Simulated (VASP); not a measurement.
```
YTe
1.0
    4.26400     0.00000     0.00000
    0.00000     4.26400     0.00000
    0.00000     0.00000     4.26400
Y Te
1 1
Direct
  0.00000   0.00000   0.00000
  0.50000   0.50000   0.50000
```

Calculation: PBEsol GGA, VASP's PBE PAW potentials (set 64) (plane waves; VASP 6.6.1). Settings: 400 eV cut-off, 8×8×8 Γ-centred mesh, first-order Methfessel-Paxton smearing of 0.10 eV, potentials Y_sv Te.

Energy and stress use the plane-wave basis of the starting cell.

Q: The ions, cell shape and volume are relaxed. Which structure does the run end with?

A: 
```
YTe
1.0
    3.72636     0.00000     0.00000
    0.00000     3.72636     0.00000
    0.00000     0.00000     3.72636
Y Te
1 1
Direct
  0.00000   0.00000   0.00000
  0.50000   0.50000   0.50000
```
Space group Pm-3m (221), at a tolerance of 0.03 Å.

Q: How do energy and volume change from the first to the last step?

A: The energy (σ→0) changes by -693.8 meV/atom and the volume by -33.3 %, in 3 ionic steps.

The structure was generated: YTe was put into the CsCl type type (Pm-3m), which need not be its known phase. This run relaxes it. Symmetry was kept, so distortions that lower it aren't found. The electron count is odd and the run is not spin-polarised, which forces a metal.
